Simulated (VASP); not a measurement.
Calculation: r2SCAN meta-GGA with spin-orbit coupling, VASP's PBE PAW potentials (set 64) (plane waves; VASP).

The input files of a VASP run:

**KPOINTS**
```
Regular mesh
0
Gamma
  8 8 8
0 0 0
```

**POSCAR**
```
Rb
1
   -2.8767367434     2.8767367434     2.8767367434
    2.8767367434    -2.8767367434     2.8767367434
    2.8767367434     2.8767367434    -2.8767367434
Rb
1
Direct
  0.0000000000   0.0000000000   0.0000000000
```

KPOINTS_OPT:
```
k-points along high-symmetry lines
8
Line-mode
Reciprocal
  0.000000   0.000000   0.000000 ! GAMMA
  0.500000  -0.500000   0.500000 ! H

  0.500000  -0.500000   0.500000 ! H
  0.000000   0.000000   0.500000 ! N

  0.000000   0.000000   0.500000 ! N
  0.000000   0.000000   0.000000 ! GAMMA

  0.000000   0.000000   0.000000 ! GAMMA
  0.250000   0.250000   0.250000 ! P

  0.250000   0.250000   0.250000 ! P
  0.500000  -0.500000   0.500000 ! H

  0.250000   0.250000   0.250000 ! P
  0.000000   0.000000   0.500000 ! N
```

### INCAR
```
SYSTEM=Rb
PREC=Accurate; ENCUT=400; LREAL=.FALSE.
LASPH=.TRUE.
EDIFF=1E-6; NELM=100; ALGO=Normal
LMAXMIX=4; LMIXTAU=.TRUE.
ISMEAR=0; SIGMA=0.05
METAGGA=R2SCAN; GGA_COMPAT=.FALSE.
MAGMOM=0 0 0
LSORBIT=.TRUE.
LWAVE=.FALSE.; LCHARG=.FALSE.
```

POTCAR, in this order: Rb_sv (PBE.64 set). Program: vasp_ncl.

The resulting files:

File OSZICAR:
```
       N       E                     dE             d eps       ncg     rms          rms(c)
DAV:   1     0.367581620891E+02    0.36758E+02   -0.30306E+03   936   0.730E+02
DAV:   2    -0.113977703170E+02   -0.48156E+02   -0.46742E+02  1248   0.172E+02
DAV:   3    -0.166916597208E+02   -0.52939E+01   -0.52791E+01  1424   0.524E+01
DAV:   4    -0.170301144129E+02   -0.33845E+00   -0.33825E+00  1488   0.104E+01
DAV:   5    -0.170377068244E+02   -0.75924E-02   -0.75922E-02  1368   0.120E+00    0.127E+00
DAV:   6    -0.144739287787E+02    0.25638E+01   -0.11986E+00  1376   0.566E+00    0.931E-01
DAV:   7    -0.136769736185E+02    0.79696E+00   -0.18118E-01   960   0.417E+00    0.703E-01
DAV:   8    -0.136038736635E+02    0.73100E-01   -0.66436E-02  1040   0.269E+00    0.504E-01
DAV:   9    -0.136757432737E+02   -0.71870E-01   -0.34186E-02  1080   0.203E+00    0.153E-01
DAV:  10    -0.139353918707E+02   -0.25965E+00   -0.28386E-01   928   0.399E+00    0.125E-01
DAV:  11    -0.139352750217E+02    0.11685E-03   -0.12562E-02  1176   0.877E-01    0.130E-01
DAV:  12    -0.138739100340E+02    0.61365E-01   -0.48775E-02   936   0.143E+00    0.144E-01
DAV:  13    -0.138511435824E+02    0.22766E-01   -0.50043E-03  1160   0.514E-01    0.144E-01
DAV:  14    -0.138899193277E+02   -0.38776E-01   -0.61199E-02  1176   0.161E+00    0.469E-01
DAV:  15    -0.139175109676E+02   -0.27592E-01   -0.16442E-02   960   0.111E+00    0.121E-01
DAV:  16    -0.139221808137E+02   -0.46698E-02   -0.30193E-03   992   0.612E-01    0.174E-01
DAV:  17    -0.139255617780E+02   -0.33810E-02   -0.28007E-03  1104   0.559E-01    0.706E-02
DAV:  18    -0.139381472989E+02   -0.12586E-01   -0.23089E-02   928   0.182E+00    0.429E-02
DAV:  19    -0.139381245539E+02    0.22745E-04   -0.30469E-04  1488   0.131E-01    0.322E-02
DAV:  20    -0.139389387522E+02   -0.81420E-03   -0.43254E-04   944   0.195E-01    0.244E-02
DAV:  21    -0.139382106723E+02    0.72808E-03   -0.31477E-03   928   0.432E-01    0.195E-02
DAV:  22    -0.139379662333E+02    0.24444E-03   -0.29180E-04   960   0.206E-01    0.386E-02
DAV:  23    -0.139383604710E+02   -0.39424E-03   -0.18703E-04   936   0.138E-01    0.240E-02
DAV:  24    -0.139380126818E+02    0.34779E-03   -0.47209E-04   944   0.171E-01    0.153E-02
DAV:  25    -0.139380186477E+02   -0.59659E-05   -0.16103E-05  1032   0.628E-02    0.112E-02
DAV:  26    -0.139380343271E+02   -0.15679E-04   -0.68041E-06  1000   0.274E-02    0.976E-03
DAV:  27    -0.139380246528E+02    0.96743E-05   -0.50845E-05   944   0.545E-02    0.675E-03
DAV:  28    -0.139380178332E+02    0.68195E-05   -0.70752E-06   960   0.229E-02    0.516E-03
DAV:  29    -0.139380171176E+02    0.71560E-06   -0.21652E-06   944   0.191E-02
   1 F= -.13938017E+02 E0= -.13937092E+02  d E =-.185008E-02  mag=    -0.0000     0.0000    -0.0000
       N       E                     dE             ncg
       N       E                     dE             ncg
```

OUTCAR:
```
------------------------ aborting loop because EDIFF is reached ----------------------------------------
  FORCE on cell =-STRESS in cart. coord.  units (eV):
  Direction    XX          YY          ZZ          XY          YZ          ZX
  --------------------------------------------------------------------------------------
  Total       -0.0039097     -0.0039097     -0.0039097      0.0000000      0.0000000     -0.0000000
  in kB       -0.0657803     -0.0657803     -0.0657803      0.0000000      0.0000000     -0.0000000
  external PRESSURE =      -0.0657803 kB  Pullay stress =       0.0000000 kB
  volume of cell :       95.23
      direct lattice vectors                 reciprocal lattice vectors
    -2.876736743  2.876736743  2.876736743     0.000000000  0.173808049  0.173808049
     2.876736743 -2.876736743  2.876736743     0.173808049  0.000000000  0.173808049
     2.876736743  2.876736743 -2.876736743     0.173808049  0.173808049  0.000000000
 POSITION                                       TOTAL-FORCE (eV/Angst)
 -----------------------------------------------------------------------------------
      0.00000      0.00000      0.00000        -0.000000      0.000000     -0.000000
 -----------------------------------------------------------------------------------
    total drift:                               -0.000000     -0.000000     -0.000000
  FREE ENERGIE OF THE ION-ELECTRON SYSTEM (eV)
  ---------------------------------------------------
  free  energy   TOTEN  =       -13.9380171176 eV

  energy  without entropy=      -13.9361670334  energy(sigma->0) =      -13.93709208

 Ion:    1  E_soc:     -0.0486173
```
(Selected blocks of OUTCAR.)

File OUTCAR:
```
 val. band max:       -0.0516734360   @ k =   0.2500   0.2500   0.0000

 cond. band min:       0.0744624342   @ k =  -0.3750   0.3750   0.2500


 Fermi energy:         0.0295418389

 k-point     1 :       0.0000    0.0000    0.0000
  band No.  band energies     occupation
      1     -30.1364      1.00000
      2     -30.1364      1.00000
      3     -14.2100      1.00000
      4     -14.2100      1.00000
      5     -13.3445      1.00000
      6     -13.3445      1.00000
      7     -13.3445      1.00000
      8     -13.3445      1.00000
      9      -2.0615      1.00000
     10      -2.0615      1.00000
     11       4.0309      0.00000
     12       4.0309      0.00000
     13       4.0309      0.00000
     14       4.0309      0.00000
     15       4.0473      0.00000
     16       4.0473      0.00000

 k-point     2 :       0.1250    0.0000    0.0000
  band No.  band energies     occupation
      1     -30.1359      1.00000
      2     -30.1359      1.00000
      3     -14.2148      1.00000
      4     -14.2148      1.00000
      5     -13.3544      1.00000
      6     -13.3544      1.00000
      7     -13.3465      1.00000
      8     -13.3465      1.00000
      9      -1.8743      1.00000
     10      -1.8743      1.00000
     11       3.6501      0.00000
     12       3.6501      0.00000
     13       3.7643      0.00000
     14       3.7643      0.00000
     15       4.2049      0.00000
     16       4.2049      0.00000

 k-point     3 :       0.2500    0.0000    0.0000
  band No.  band energies     occupation
      1     -30.1346      1.00000
      2     -30.1346      1.00000
      3     -14.2267      1.00000
      4     -14.2267      1.00000
      5     -13.3777      1.00000
      6     -13.3777      1.00000
      7     -13.3511      1.00000
      8     -13.3511      1.00000
      9      -1.3362      1.00000
     10      -1.3362      1.00000
     11       2.6281      0.00000
     12       2.6281      0.00000
     13       3.2951      0.00000
...
```

The structure comes from a measured Rb entry (Im-3m) of the Crystallography Open Database, whose conditions weren't checked. It was relaxed first. Rb is a metal: the space between the valence and conduction band edges in OUTCAR comes from the coarse 8 × 8 × 8 mesh and isn't a band gap.
